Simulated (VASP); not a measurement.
# Li2HfF6 (P1) in VASP: single point with PBEsol

Aim: the single point of Li2HfF6 with PBEsol.

Everything below comes from runs of VASP 6.6.1. Logs are shortened: lines on timing, memory, paths and dates and some standing lists are left out, and cuts for length are marked.

## Step 1: Starting point

The typed cell holds 9 atoms: a = 4.911 Å, b = 4.948 Å, c = 4.571 Å, α = 90.97°, β = 90.60°, γ = 60.06°.

The cell was built by a generator and needn't be a form met in nature.

## Step 2: Single point, PBEsol

INCAR

```
SYSTEM = Li2HfF6
PREC = Accurate
ENCUT = 520
EDIFF = 1E-6
ISMEAR = 1
SIGMA = 0.067
LREAL = .FALSE.
LASPH = .TRUE.
NELM = 100
ALGO = Fast
ISIF = 2
LWAVE = .FALSE.
LCHARG = .FALSE.
GGA = PS
NBANDS = 39
```

KPOINTS

```
regular mesh
0
G
  4 4 4
  0 0 0
```

POSCAR

```
Li2HfF6
1.0
    2.4484361400      4.2570057600     -0.0256937700
   -2.4851523400      4.2782041200     -0.0418061600
    0.0150438000     -0.0363865600      4.5710434000
Hf Li F
1 2 6
Direct
    0.9930460000      0.0004430000      0.9946650000
    0.3260780000      0.3726960000      0.4916180000
    0.6577000000      0.6534580000      0.4924630000
    0.0392490000      0.3016240000      0.2592020000
    0.6843060000      0.0117700000      0.2738940000
    0.3438750000      0.6560340000      0.2625330000
    0.6713130000      0.3183290000      0.7599120000
    0.3497470000      0.9919460000      0.7197290000
    0.9948590000      0.6863530000      0.7630270000
```

Potentials or basis: VASP PAW PBE potentials, release 64 (Hf_pv, Li_sv, F).

Started as:

```sh
$ cat potpaw_PBE.64/Hf_pv/POTCAR potpaw_PBE.64/Li_sv/POTCAR potpaw_PBE.64/F/POTCAR > POTCAR
$ mpirun -np 1 vasp_std > vasp.out
```

OUTCAR:

```text
SYSTEM = Li2HfF6
   PREC = Accurate
   ENCUT = 520
   EDIFF = 1E-6
   ISMEAR = 1
   LREAL = .FALSE.
   LASPH = .TRUE.
   NELM = 100
   ISIF = 2
   GGA = PS

 ion  position               nearest neighbor table
   1  0.993  0.000  0.995-   9 1.86   7 1.91   5 1.97   4 2.00   6 2.11   8 2.15
   2  0.326  0.373  0.492-   6 1.80   4 1.92   7 1.99   9 2.01   5 2.03   8 2.12
   3  0.658  0.653  0.492-   6 1.85   8 1.90   7 2.05   4 2.10   5 2.11   9 2.13
   4  0.039  0.302  0.259-   2 1.92   1 2.00   3 2.10
   5  0.684  0.012  0.274-   1 1.97   2 2.03   3 2.11
   6  0.344  0.656  0.263-   2 1.80   3 1.85   1 2.11
   7  0.671  0.318  0.760-   1 1.91   2 1.99   3 2.05
   8  0.350  0.992  0.720-   3 1.90   2 2.12   1 2.15
   9  0.995  0.686  0.763-   1 1.86   2 2.01   3 2.13

  LATTYP: Found a triclinic cell.
 ALAT       =     4.9478035936
 B/A-ratio  =     1.7251201653
 C/A-ratio  =     2.1923606928
 COS(alpha) =     0.0011519910
 COS(beta)  =     0.4531342698
 COS(gamma) =     0.8668596716

  Lattice vectors:

 A1 = (   2.4851523400,  -4.2782041200,   0.0418061600)
 A2 = (   0.0367162000,  -8.5352098800,   0.0674999300)
 A3 = (   9.8521331600,  -0.0060101600,  -4.5388186200)

Analysis of symmetry for initial positions (statically):
=====================================================================
 Subroutine PRICEL returns:
 Original cell was already a primitive cell.

 Routine SETGRP: Setting up the symmetry group for a
 triclinic supercell.

 Subroutine GETGRP returns: Found  1 space group operations
 (whereof  1 operations were pure point group operations)
 out of a pool of  2 trial point group operations.

The static configuration has the point symmetry C_1 .

Analysis of symmetry for dynamics (positions and initial velocities):
=====================================================================
 Subroutine PRICEL returns:
 Original cell was already a primitive cell.

 Routine SETGRP: Setting up the symmetry group for a
 triclinic supercell.

 Subroutine GETGRP returns: Found  1 space group operations
 (whereof  1 operations were pure point group operations)
 out of a pool of  2 trial point group operations.

The dynamic configuration has the point symmetry C_1 .

 Subroutine INISYM returns: Found  1 space group operations
 (whereof  1 operations are pure point group operations),
 and found     1 'primitive' translations

----------------------------------------------------------------------------------------

                                     Primitive cell

  volume of cell :      96.2327

  direct lattice vectors                    reciprocal lattice vectors
     2.448436140  4.257005760 -0.025693770     0.203198514  0.118037983  0.000270861
    -2.485152340  4.278204120 -0.041806160    -0.202197686  0.116304519  0.001591265
     0.015043800 -0.036386560  4.571043400    -0.000707097  0.001727196  0.218784509

  length of vectors
     4.910967088  4.947803594  4.571212975     0.234995053  0.233266323  0.218792469

  position of ions in fractional coordinates (direct lattice)
     0.993046000  0.000443000  0.994665000
     0.326078000  0.372696000  0.491618000
     0.657700000  0.653458000  0.492463000
     0.039249000  0.301624000  0.259202000
     0.684306000  0.011770000  0.273894000
     0.343875000  0.656034000  0.262533000
     0.671313000  0.318329000  0.759912000
     0.349747000  0.991946000  0.719729000
     0.994859000  0.686353000  0.763027000

  ion indices of the primitive-cell ions
   primitive index   ion index
                 1           1
                 2           2
                 3           3
                 4           4
                 5           5
                 6           6
                 7           7
                 8           8
                 9           9

----------------------------------------------------------------------------------------

 KPOINTS: regular mesh

Automatic generation of k-mesh.
 Grid dimensions read from file:
 generate k-points for:    4    4    4

 Generating k-lattice:

  Cartesian coordinates                     Fractional coordinates (reciprocal lattice)
     0.050799628  0.029509496  0.000067715     0.250000000 -0.000000000  0.000000000
    -0.050549421  0.029076130  0.000397816    -0.000000000  0.250000000 -0.000000000
    -0.000176774  0.000431799  0.054696127     0.000000000  0.000000000  0.250000000

  Length of vectors
     0.058748763  0.058316581  0.054698117

  Shift w.r.t. Gamma in fractional coordinates (k-lattice)
     0.000000000  0.000000000  0.000000000

 Subroutine IBZKPT returns following result:
 ===========================================

 Found     36 irreducible k-points:

 Following reciprocal coordinates:
            Coordinates               Weight
  0.000000  0.000000  0.000000      1.000000
  0.250000  0.000000 -0.000000      2.000000
  0.500000  0.000000 -0.000000      1.000000
  0.000000  0.250000  0.000000      2.000000
  0.250000  0.250000  0.000000      2.000000
  0.500000  0.250000  0.000000      2.000000
[... 16 lines left out ...]
 -0.000000 -0.250000  0.250000      2.000000
  0.250000 -0.250000  0.250000      2.000000
 [... further k-points ...]
   k-points           NKPTS =     36   k-points in BZ     NKDIM =     36   number of bands    NBANDS=     39
   number of dos      NEDOS =    301   number of ions     NIONS =      9
   total plane-waves  NPLWV =  57600
   dimension x,y,z NGX =    40 NGY =   40 NGZ =   36
   dimension x,y,z NGXF=    80 NGYF=   80 NGZF=   72
   ions per type =               1   2   6
   NGX,Y,Z   is equivalent  to a cutoff of  13.54, 13.44, 13.09 a.u.
   NGXF,Y,Z  is equivalent  to a cutoff of  27.08, 26.88, 26.18 a.u.
 SYSTEM =  Li2HfF6
   PREC   = accura    normal or accurate (medium, high low for compatibility)
   ISTART =      0    job   : 0-new  1-cont  2-samecut
   ICHARG =      2    charge: 1-file 2-atom 10-const
   ISPIN  =      1    spin polarized calculation?
   LNONCOLLINEAR =      F non collinear calculations
   LSORBIT =      F    spin-orbit coupling
   LASPH  =      T    aspherical Exc in radial PAW
   ENCUT  =  520.0 eV  38.22 Ry    6.18 a.u.   9.13  9.20  8.50*2*pi/ulx,y,z
   NELM   =    100;   NELMIN=  2; NELMDL= -5     # of ELM steps
   EDIFF  = 0.1E-05   stopping-criterion for ELM
   LREAL  =      F    real-space projection
   EDIFFG = 0.1E-04   stopping-criterion for IOM
   NSW    =      0    number of steps for IOM
   IBRION =     -1    ionic relax: 0-MD 1-quasi-New 2-CG
   NFREE  =      0    steps in history (QN), initial steepest desc. (CG)
   ISIF   =      2    stress and relaxation
   ISYM   =      2    0-nonsym 1-usesym 2-fastsym
   POTIM  = 0.5000    time-step for ionic-motion
   TEBEG  =    0.0;   TEEND  =   0.0 temperature during run
   PSTRESS=    0.0 pullay stress
   NELECT =      58.0000    total number of electrons
   NUPDOWN=      -1.0000    fix difference up-down
   EMIN   =  10.00;   EMAX   =-10.00  energy-range for DOS
   EFERMI =   0.00;   METHOD = LEGACY
   ISMEAR =     1;   SIGMA  =   0.07  broadening in eV -4-tet -1-fermi 0-gaus
   EFERMI_NEDOS =   21; number of points for ismear=-14 and -15
   IALGO  =     68    algorithm
   IMIX   =      4    mixing-type and parameters
     AMIX     =   0.40;   BMIX     =  1.00
     AMIX_MAG =   1.60;   BMIX_MAG =  1.00
  volume/ion in A,a.u.               =      10.69        72.16
  Fermi-wavevector in a.u.,A,eV,Ry     =   1.382855  2.613217 26.018258  1.912288
  Thomas-Fermi vector in A             =   2.507507
   LORBIT       =      0    0 simple, 1 ext, 2 COOP (PROOUT), +10 PAW based schemes
   GGA     = PS    functional components
   LHFCALC =     F    Hartree Fock is set to
   AEXX    =    0.0000 exact exchange contribution
   IVDW    =     0    specifies the selected vdW correction
   LEPSILON=     F    determine dielectric tensor
   LRPA    =     F    only Hartree local field effects (RPA)
 non-spin polarized calculation
 RMM-DIIS sequential band-by-band and
 Methfessel and Paxton  Order N= 1 SIGMA  =   0.07
  energy-cutoff  :      520.00
  volume of cell :       96.23
 maximum number of plane-waves:      2607
 NGX is ok and might be reduce to    40
   NGX = 19   NGY = 19   NGZ = 17

 number of electron      58.0000000 magnetization

 Free energy of the ion-electron system (eV)
  ---------------------------------------------------
  ext. energy  EPLUGINS =         0.00000000
  ---------------------------------------------------
  free energy    TOTEN  =       -56.89701965 eV

  energy without entropy =      -56.89986539  energy(sigma->0) =      -56.89796823

 E-fermi :  -1.4154     XC(G=0): -10.1140

 val. band max:       -1.4362906021   @ k =   0.0000   0.5000   0.0000
 cond. band min:       5.6730101065   @ k =   0.5000   0.0000  -0.0000
 fundamental gap:      7.1093007087
 Fermi energy:        -1.4153542402

 k-point     1 :       0.0000    0.0000    0.0000
  band No.  band energies     occupation
      1     -41.7626      2.00000
      2     -41.5430      2.00000
      3     -29.9225      2.00000
      4     -29.7047      2.00000
      5     -29.5229      2.00000
      6     -22.2934      2.00000
[... 31 lines left out ...]
     38      13.7163      0.00000
     39      13.8840      0.00000

 k-point     2 :       0.2500    0.0000   -0.0000
  band No.  band energies     occupation
      1     -41.7620      2.00000
      2     -41.5437      2.00000
      3     -29.9230      2.00000
      4     -29.7082      2.00000
      5     -29.5261      2.00000
      6     -22.2348      2.00000
[... 913 lines left out ...]
     38      12.7038      0.00000
     39      13.9374      0.00000

 k-point    24 :       0.2500   -0.2500    0.2500
  band No.  band energies     occupation
      1     -41.7615      2.00000
      2     -41.5440      2.00000
      3     -29.9282      2.00000
      4     -29.7133      2.00000
      5     -29.5274      2.00000
      6     -22.1253      2.00000
[... 31 lines left out ...]
     38      13.6156      0.00000
     39      13.8893      0.00000

 [... further k-points ...]

------------------------ aborting loop because EDIFF is reached ----------------------------------------

  FORCE on cell =-STRESS in cart. coord.  units (eV):
  Direction    XX          YY          ZZ          XY          YZ          ZX
  --------------------------------------------------------------------------------------
  -------------------------------------------------------------------------------------
  Total        1.8151952      2.8736360      2.3198492     -2.3788409      3.5161667     -0.1302166
  in kB       30.2211779     47.8431540     38.6231605    -39.6053125     58.5406457     -2.1679762
  external PRESSURE =      38.8958308 kB  Pullay stress =       0.0000000 kB

 VOLUME and BASIS-vectors are now :
 -----------------------------------------------------------------------------
  energy-cutoff  :      520.00
  volume of cell :       96.23
      direct lattice vectors                 reciprocal lattice vectors
     2.448436140  4.257005760 -0.025693770     0.203198514  0.118037983  0.000270861
    -2.485152340  4.278204120 -0.041806160    -0.202197686  0.116304519  0.001591265
     0.015043800 -0.036386560  4.571043400    -0.000707097  0.001727196  0.218784509

 POSITION                                       TOTAL-FORCE (eV/Angst)
 -----------------------------------------------------------------------------------
      2.44527      4.19311      4.52112         0.915908      2.650676      1.740880
     -0.12043      2.96470      2.22325         0.496581     -0.650779      0.193602
     -0.00620      5.57754      2.20685        -0.054935      0.414394      0.036835
     -0.64958      1.44806      1.17121        -0.595698      0.098819      0.015573
      1.65035      2.95348      1.23391         0.269682     -0.101640     -0.208079
     -0.78444      4.26097      1.16379        -0.713801      0.117466     -0.785887
      0.86400      4.19201      3.44303        -0.992521      0.353798     -0.661327
     -1.59798      5.70643      3.23946        -0.663554     -0.985847      1.196046
      0.74164      7.14371      3.43357         1.338337     -1.896887     -1.527643
 -----------------------------------------------------------------------------------
    total drift:                                0.000615      0.000086      0.002826

  FREE ENERGIE OF THE ION-ELECTRON SYSTEM (eV)
  ---------------------------------------------------
  free  energy   TOTEN  =       -56.8970196459 eV

  energy  without entropy=      -56.8998653937  energy(sigma->0) =      -56.89796823
```

Run time: 4.4 min. Hardware: 1 thread of Intel Xeon Platinum 8259CL at 2.50GHz (Skylake/Cascade Lake), shared host; peak memory 0.29 GiB.

Results:

```
Free energy            : -56.8970 eV
Largest force          : 3.301 eV/Å
Band gap on the k mesh : 7.11 eV, indirect (least direct gap 7.20 eV)
```

Forces in eV/Å, atoms in the order of the input:
```
Hf   0.916  2.651  1.741
Li   0.497 -0.651  0.194
Li  -0.055  0.414  0.037
F   -0.596  0.099  0.016
F    0.270 -0.102 -0.208
F   -0.714  0.117 -0.786
F   -0.993  0.354 -0.661
F   -0.664 -0.986  1.196
F    1.338 -1.897 -1.528
```

Levels at points of the mesh, in eV from the valence-band top:
| k point | band 27 | band 28 | band 29 | band 30 | band 31 | band 32 |
| --- | --- | --- | --- | --- | --- | --- |
| (0.00, 0.00, 0.00) | -0.50 | -0.34 | -0.02 | 7.43 | 7.66 | 7.76 |
| (0.50, 0.00, 0.00) | -0.72 | -0.37 | -0.09 | 7.11 | 7.50 | 7.63 |
| (0.00, 0.50, 0.00) | -0.58 | -0.47 | 0.00 | 7.24 | 7.37 | 7.59 |
| (0.50, 0.50, 0.00) | -0.66 | -0.41 | -0.09 | 7.29 | 7.35 | 7.60 |
| (0.00, 0.00, 0.50) | -0.47 | -0.22 | -0.06 | 7.40 | 7.61 | 7.85 |
| (0.50, 0.00, 0.50) | -0.63 | -0.32 | -0.21 | 7.21 | 7.55 | 7.79 |
| (0.00, 0.50, 0.50) | -0.74 | -0.39 | -0.16 | 7.29 | 7.52 | 7.66 |
| (0.50, 0.50, 0.50) | -0.68 | -0.34 | -0.19 | 7.34 | 7.48 | 7.76 |

Caveat: the cutoff is under 1.25 times the usual one of these potentials, so pressure, stress and relaxed cells hold a basis-set (Pulay) error; the PAW data sets were made with another functional, which shifts forces and pressure a little; spin-orbit coupling is left out, which moves the levels of the heavy elements.
